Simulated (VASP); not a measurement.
Input:

```xyz
8
Lattice="4.6422 0.0000 0.0000 0.0000 4.6422 0.0000 0.0000 0.0000 4.6422" Properties=species:S:1:pos:R:3 pbc="T T T"
V      1.1606     0.0000     2.3211
V      2.3211     1.1606     0.0000
V      2.3211     3.4817     0.0000
V      3.4817     0.0000     2.3211
V      0.0000     2.3211     3.4817
V      0.0000     2.3211     1.1606
Si     2.3211     2.3211     2.3211
Si     0.0000     0.0000     0.0000
```

Method: PBEsol GGA, VASP's PBE PAW potentials (set 64) (plane waves; VASP 6.6.1). Settings: 480 eV cut-off, 10×10×10 Γ-centred mesh, first-order Methfessel-Paxton smearing of 0.10 eV, potentials V_sv Si.

Each row applies one change to this cell, which was relaxed at other settings and keeps the small stress of the first row; at a fixed cut-off the stress holds a Pulay part, so it need not integrate to ΔE exactly. Stress is in GPa, positive when the cell is compressed.

```tsv
change	ΔE (meV/atom)	σxx	σyy	σzz	largest shear component, with its sign (GPa)
none	0.0	1.02	1.02	1.02	0.00
uniaxial strain of +0.5 % along z with the ions relaxed	-0.5	-0.23	-0.23	0.43	0.00
uniaxial strain of -0.5 % along z with the ions relaxed	0.7	2.16	2.16	2.01	0.00
uniaxial strain of +1.0 % along z with the ions relaxed	-0.7	-1.27	-1.27	-0.50	0.00
uniaxial strain of -1.0 % along z with the ions relaxed	1.7	3.22	3.22	3.29	0.00
uniaxial strain of +1.5 % along z with the ions relaxed	-0.5	-2.13	-2.13	-1.76	0.00
uniaxial strain of -1.5 % along z with the ions relaxed	3.4	4.12	4.12	5.01	0.00
uniaxial strain of +2.0 % along z with the ions relaxed	0.3	-2.88	-2.88	-3.17	0.00
uniaxial strain of -2.0 % along z with the ions relaxed	5.7	5.01	5.01	6.88	0.00
uniaxial strain of +2.5 % along z with the ions relaxed	1.6	-3.53	-3.53	-4.68	0.00
uniaxial strain of -2.5 % along z with the ions relaxed	(withheld)	(withheld)	(withheld)	(withheld)	(withheld)
uniaxial strain of +3.0 % along z with the ions relaxed	(withheld)	(withheld)	(withheld)	(withheld)	(withheld)
uniaxial strain of -3.0 % along z with the ions relaxed	12.8	6.68	6.68	11.17	0.00
```

**Question.** Some entries are withheld; supply them.

**Answer.** 
- uniaxial strain of +3.0 % along z with the ions relaxed, ΔE (meV/atom): 3.6
- uniaxial strain of +3.0 % along z with the ions relaxed, σxx: -4.16
- uniaxial strain of +3.0 % along z with the ions relaxed, σyy: -4.16
- uniaxial strain of +3.0 % along z with the ions relaxed, σzz: -6.17
- uniaxial strain of +3.0 % along z with the ions relaxed, largest shear component, with its sign (GPa): 0.00
- uniaxial strain of -2.5 % along z with the ions relaxed, ΔE (meV/atom): 8.8
- uniaxial strain of -2.5 % along z with the ions relaxed, σxx: 5.85
- uniaxial strain of -2.5 % along z with the ions relaxed, σyy: 5.85
- uniaxial strain of -2.5 % along z with the ions relaxed, σzz: 8.94
- uniaxial strain of -2.5 % along z with the ions relaxed, largest shear component, with its sign (GPa): 0.00

Failed runs are left out, and for metals the shear rows, which the mesh's noise covers.

The compound is V3Si in the cubic A15 structure. At small strain σxx changes more than σzz (C12 > C11), so at these settings the cubic cell is unstable to a tetragonal distortion; real V3Si is cubic at room temperature and turns tetragonal on cooling to low temperature. This soft response is sensitive to k-mesh and smearing, which were not varied here. The run is not spin-polarised, so no magnetic state was tried.
